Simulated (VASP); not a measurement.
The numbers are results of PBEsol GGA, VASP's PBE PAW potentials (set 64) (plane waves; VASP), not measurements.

The input files of a VASP run:

File KPOINTS:
```
Regular mesh
0
Gamma
  11 11 10
0 0 0
```

POSCAR:
```
MoP
1
    3.3098060000     0.0000000000     0.0000000000
   -1.6549030000     2.8663760000     0.0000000000
    0.0000000000     0.0000000000     3.2561090000
Mo P
1 1
Direct
  0.0000000000   0.0000000000   0.0000000000
  0.3333330000   0.6666670000   0.5000000000
```

**INCAR**
```
SYSTEM = MoP
PREC = Accurate; ENCUT = 300; LREAL = .FALSE.
LASPH = .TRUE.
EDIFF = 1E-6; NELM = 100; ALGO = Normal
LMAXMIX = 4
ISMEAR = 1; SIGMA = 0.1
GGA = PS
ISIF = 2
LWAVE = .FALSE.; LCHARG = .FALSE.
```

POTCAR, in this order: Mo_sv P (PBE.64 set). Program: vasp_std.

The resulting files:

OSZICAR:
```
       N       E                     dE             d eps       ncg     rms          rms(c)
DAV:   1     0.700592442313E+02    0.70059E+02   -0.76262E+03  2623   0.916E+02
DAV:   2    -0.181368349312E+02   -0.88196E+02   -0.86593E+02  3051   0.271E+02
DAV:   3    -0.200325775671E+02   -0.18957E+01   -0.18339E+01  3082   0.357E+01
DAV:   4    -0.200464878262E+02   -0.13910E-01   -0.13906E-01  2831   0.302E+00
DAV:   5    -0.200466368776E+02   -0.14905E-03   -0.14905E-03  3081   0.272E-01    0.188E+01
DAV:   6    -0.189864228922E+02    0.10602E+01   -0.57876E+00  2851   0.206E+01    0.414E+00
DAV:   7    -0.189191280818E+02    0.67295E-01   -0.36940E-01  2611   0.513E+00    0.331E+00
DAV:   8    -0.189017305675E+02    0.17398E-01   -0.47711E-02  2841   0.181E+00    0.309E-01
DAV:   9    -0.189014985874E+02    0.23198E-03   -0.89828E-04  2841   0.344E-01    0.190E-01
DAV:  10    -0.189014537344E+02    0.44853E-04   -0.27747E-04  2856   0.184E-01    0.349E-02
DAV:  11    -0.189014491701E+02    0.45643E-05   -0.41375E-05  2741   0.657E-02    0.161E-02
DAV:  12    -0.189014481110E+02    0.10592E-05   -0.41222E-06  2445   0.169E-02    0.259E-03
DAV:  13    -0.189014480625E+02    0.48419E-07   -0.19058E-07  1283   0.322E-03
   1 F= -.18901448E+02 E0= -.18901328E+02  d E =-.360874E-03
```

OUTCAR:
```
------------------------ aborting loop because EDIFF is reached ----------------------------------------
  FORCE on cell =-STRESS in cart. coord.  units (eV):
  Direction    XX          YY          ZZ          XY          YZ          ZX
  --------------------------------------------------------------------------------------
  Total       -3.2068070     -3.2068068     -3.7722275      0.0000000      0.0000000      0.0000000
  in kB     -166.3216445   -166.3216355   -195.6472869      0.0000000      0.0000000      0.0000000
  external PRESSURE =    -176.0968557 kB  Pullay stress =       0.0000000 kB
  volume of cell :       30.89
      direct lattice vectors                 reciprocal lattice vectors
     3.309806000  0.000000000  0.000000000     0.302132512  0.174436292  0.000000000
    -1.654903000  2.866376000  0.000000000     0.000000000  0.348872583  0.000000000
     0.000000000  0.000000000  3.256109000     0.000000000  0.000000000  0.307115026
  FREE ENERGIE OF THE ION-ELECTRON SYSTEM (eV)
  ---------------------------------------------------
  free  energy   TOTEN  =       -18.9014480625 eV

  energy  without entropy=      -18.9010871889  energy(sigma->0) =      -18.90132777
```
(Selected blocks of OUTCAR.)

At this cut-off the stress carries a Pulay error, which pulls relaxed volumes low.

The structure comes from a computed database's MoP entry; how it stands against other phases isn't given here. The cell was not relaxed at this level. The electron count is odd and the run is not spin-polarised, which forces a metal.
